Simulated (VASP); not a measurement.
# HfBiO6 (P4mm) in VASP: single point with PBE

Aim: the single point of HfBiO6 with PBE.

Program: VASP 6.6.1. These are calculated values, not measurements. Logs are shortened: lines on timing, memory, paths and dates and some standing lists are left out, and cuts for length are marked.

## Step 1: The cell of the first run

Symmetry: P4mm, No. 99, tetragonal system. Conventional cell: a = 4.033 Å, b = 4.033 Å, c = 6.395 Å, α = 90.00°, β = 90.00°, γ = 90.00°. Hf (site symmetry 4mm) has 8 O at 2.20 to 2.28 Å and 1 Bi at 2.95 Å within 3.0 Å. Within 3.0 Å of Bi (site symmetry 4mm) lie 8 O at 2.27 to 2.89 Å and 1 Hf at 2.95 Å. O (site symmetry 2mm) has 2 Hf at 2.20 Å and 8 O at 2.85 to 2.98 Å and 2 Bi at 2.89 Å within 3.0 Å. O (site symmetry m) has 4 O at 1.92 to 2.11 Å and 1 Bi at 2.27 Å and 1 Hf at 2.28 Å within 2.6 Å.

The cell was generated, and may not be a known phase.

## Step 2: Single point, PBE

File INCAR:

```
ALGO = Normal ; EDIFF = 1E-6
ENCUT = 600 ; GGA = PE
GGA_COMPAT = F ; ISIF = 2
ISMEAR = 0 ; LASPH = T
LCHARG = T ; LELF = T
LREAL = F ; LVHAR = T
LWAVE = F ; NBANDS = 40
NELM = 120 ; PREC = Accurate
SIGMA = 0.2
```

File KPOINTS:

```
k-points
0
Gamma
  4 4 3
```

File POSCAR:

```
HfBiO6
1.0
    4.0334438692      0.0000000000      0.0000000000
    0.0000000000      4.0334438692      0.0000000000
    0.0000000000      0.0000000000      6.3948151266
Hf Bi O
1 1 6
Direct
    0.5000000000      0.5000000000      0.7660938551
    0.5000000000      0.5000000000      0.2274984220
    0.5000000000      0.0000000000      0.9045257389
    0.0000000000      0.5000000000      0.9045257389
    0.2385037033      0.2385037033      0.4959655213
    0.7614962967      0.7614962967      0.4959655213
    0.7614962967      0.2385037033      0.4959655213
    0.2385037033      0.7614962967      0.4959655213
```

Potentials or basis: VASP PAW PBE potentials, release 64 (Hf_pv, Bi_d, O).

Run with:

```bash
$ cat potpaw_PBE.64/Hf_pv/POTCAR potpaw_PBE.64/Bi_d/POTCAR potpaw_PBE.64/O/POTCAR > POTCAR
$ mpirun -np 1 vasp_std > vasp.out
```

OUTCAR:

```text
EDIFF = 1E-6
   ENCUT = 600
   GGA = PE
   ISIF = 2
   ISMEAR = 0
   LASPH = T
   LREAL = F
   NELM = 120
   PREC = Accurate

 ion  position               nearest neighbor table
   1  0.500  0.500  0.766-   3 2.20   4 2.20   3 2.20   4 2.20   7 2.28   8 2.28   5 2.28   6 2.28
                             2 2.95   2 3.44
   2  0.500  0.500  0.227-   5 2.27   6 2.27   7 2.27   8 2.27   3 2.89   4 2.89   3 2.89   4 2.89
                             1 2.95   1 3.44
   3  0.500  0.000  0.905-   1 2.20   1 2.20   2 2.89   2 2.89
   4  0.000  0.500  0.905-   1 2.20   1 2.20   2 2.89   2 2.89
   5  0.239  0.239  0.496-   7 1.92   8 1.92   2 2.27   1 2.28
   6  0.761  0.761  0.496-   7 1.92   8 1.92   2 2.27   1 2.28
   7  0.761  0.239  0.496-   5 1.92   6 1.92   2 2.27   1 2.28
   8  0.239  0.761  0.496-   5 1.92   6 1.92   2 2.27   1 2.28

  LATTYP: Found a simple tetragonal cell.
 ALAT       =     4.0334438692
 C/A-ratio  =     1.5854479036

  Lattice vectors:

 A1 = (   4.0334438692,   0.0000000000,   0.0000000000)
 A2 = (   0.0000000000,   4.0334438692,   0.0000000000)
 A3 = (   0.0000000000,   0.0000000000,   6.3948151266)

Analysis of symmetry for initial positions (statically):
=====================================================================
 Subroutine PRICEL returns:
 Original cell was already a primitive cell.

 Routine SETGRP: Setting up the symmetry group for a
 simple tetragonal supercell.

 Subroutine GETGRP returns: Found  8 space group operations
 (whereof  8 operations were pure point group operations)
 out of a pool of 16 trial point group operations.

The static configuration has the point symmetry C_4v.

Analysis of symmetry for dynamics (positions and initial velocities):
=====================================================================
 Subroutine PRICEL returns:
 Original cell was already a primitive cell.

 Routine SETGRP: Setting up the symmetry group for a
 simple tetragonal supercell.

 Subroutine GETGRP returns: Found  8 space group operations
 (whereof  8 operations were pure point group operations)
 out of a pool of 16 trial point group operations.

The dynamic configuration has the point symmetry C_4v.

 Subroutine INISYM returns: Found  8 space group operations
 (whereof  8 operations are pure point group operations),
 and found     1 'primitive' translations

----------------------------------------------------------------------------------------
[... 97 lines left out ...]
   NFREE  =      0    steps in history (QN), initial steepest desc. (CG)
   ISIF   =      2    stress and relaxation
   ISYM   =      2    0-nonsym 1-usesym 2-fastsym
   POTIM  = 0.5000    time-step for ionic-motion
   TEBEG  =    0.0;   TEEND  =   0.0 temperature during run
   PSTRESS=    0.0 pullay stress
   NELECT =      61.0000    total number of electrons
   NUPDOWN=      -1.0000    fix difference up-down
   EMIN   =  10.00;   EMAX   =-10.00  energy-range for DOS
   EFERMI =   0.00;   METHOD = LEGACY
   ISMEAR =     0;   SIGMA  =   0.20  broadening in eV -4-tet -1-fermi 0-gaus
   EFERMI_NEDOS =   21; number of points for ismear=-14 and -15
   IALGO  =     38    algorithm
   IMIX   =      4    mixing-type and parameters
     AMIX     =   0.40;   BMIX     =  1.00
     AMIX_MAG =   1.60;   BMIX_MAG =  1.00
  volume/ion in A,a.u.               =      13.00        87.76
  Fermi-wavevector in a.u.,A,eV,Ry     =   1.370224  2.589347 25.545110  1.877513
  Thomas-Fermi vector in A             =   2.496029
   LORBIT       =      0    0 simple, 1 ext, 2 COOP (PROOUT), +10 PAW based schemes
   GGA     = PE    functional components
   LHFCALC =     F    Hartree Fock is set to
   AEXX    =    0.0000 exact exchange contribution
   IVDW    =     0    specifies the selected vdW correction
   LEPSILON=     F    determine dielectric tensor
   LRPA    =     F    only Hartree local field effects (RPA)
 non-spin polarized calculation
 Gauss-broadening in eV      SIGMA  =   0.20
  energy-cutoff  :      600.00
  volume of cell :      104.04
 maximum number of plane-waves:      3544
   NGX = 17   NGY = 17   NGZ = 25

 number of electron      61.0000000 magnetization

 Free energy of the ion-electron system (eV)
  ---------------------------------------------------
  ext. energy  EPLUGINS =         0.00000000
  ---------------------------------------------------
  free energy    TOTEN  =       -49.89408549 eV

  energy without entropy =      -49.80868197  energy(sigma->0) =      -49.85138373

 E-fermi :   3.9075     XC(G=0): -10.5461

 val. band max:        3.8647109344   @ k =   0.2500   0.2500   0.0000
 cond. band min:       4.0776331905   @ k =   0.5000   0.2500   0.0000
 fundamental gap:      0.2129222561
 Fermi energy:         3.9075005986

 k-point     1 :       0.0000    0.0000    0.0000
  band No.  band energies     occupation
      1     -26.7036      2.00000
      2     -26.2837      2.00000
      3     -26.2837      2.00000
      4     -19.5264      2.00000
      5     -19.5002      2.00000
      6     -19.4852      2.00000
[... 505 lines left out ...]
     39       9.6541      0.00000
     40      11.5318      0.00000

------------------------ aborting loop because EDIFF is reached ----------------------------------------

  FORCE on cell =-STRESS in cart. coord.  units (eV):
  Direction    XX          YY          ZZ          XY          YZ          ZX
  --------------------------------------------------------------------------------------
  -------------------------------------------------------------------------------------
  Total       -1.1499868     -1.1499868     -0.7691729      0.0000000      0.0000000      0.0000000
  in kB      -17.7101976    -17.7101976    -11.8455303      0.0000000      0.0000000      0.0000000
  external PRESSURE =     -15.7553085 kB  Pullay stress =       0.0000000 kB

 VOLUME and BASIS-vectors are now :
 -----------------------------------------------------------------------------
  energy-cutoff  :      600.00
  volume of cell :      104.04
      direct lattice vectors                 reciprocal lattice vectors
     4.033443869  0.000000000  0.000000000     0.247927090  0.000000000  0.000000000
     0.000000000  4.033443869  0.000000000     0.000000000  0.247927090  0.000000000
     0.000000000  0.000000000  6.394815127     0.000000000  0.000000000  0.156376686

 POSITION                                       TOTAL-FORCE (eV/Angst)
 -----------------------------------------------------------------------------------
      2.01672      2.01672      4.89903         0.000000     -0.000000     -0.061039
      2.01672      2.01672      1.45481         0.000000     -0.000000     -0.053533
      2.01672      0.00000      5.78427         0.000000      0.000000     -0.087555
      0.00000      2.01672      5.78427         0.000000      0.000000     -0.087555
      0.96199      0.96199      3.17161         0.030865      0.030865      0.072420
      3.07145      3.07145      3.17161        -0.030865     -0.030865      0.072420
      3.07145      0.96199      3.17161        -0.030865      0.030865      0.072420
      0.96199      3.07145      3.17161         0.030865     -0.030865      0.072420
 -----------------------------------------------------------------------------------
    total drift:                                0.000000     -0.000000      0.000251

  FREE ENERGIE OF THE ION-ELECTRON SYSTEM (eV)
  ---------------------------------------------------
  free  energy   TOTEN  =       -49.8940854852 eV

  energy  without entropy=      -49.8086819669  energy(sigma->0) =      -49.85138373
```

It took 66 s on 1 thread of Intel Xeon (Emerald Rapids), shared host; peak memory 0.25 GiB.

What came out:

```yaml
Free_energy: -49.8941 eV
Pressure: -1.6 GPa
Largest_force: 0.088 eV/Å
Band_gap_on_the_k_mesh: zero (an odd number of electrons rules out a gap without spin polarisation)
```

Forces in eV/Å, atoms in the order of the input:
```
Hf   0.000  0.000 -0.061
Bi   0.000  0.000 -0.054
O    0.000  0.000 -0.088
O    0.000  0.000 -0.088
O    0.031  0.031  0.072
O   -0.031 -0.031  0.072
O   -0.031  0.031  0.072
O    0.031 -0.031  0.072
```

Caveat: the k points lie up to 0.39 Å⁻¹ apart, too coarse for converged energies and pressures of a metal; spin-orbit coupling is left out, which moves the levels of the heavy elements; an odd number of electrons without spin polarisation forces a metal; a magnetic or distorted state may lie lower.

The gap in the log of VASP goes by the Fermi energy; the results here count the filled bands.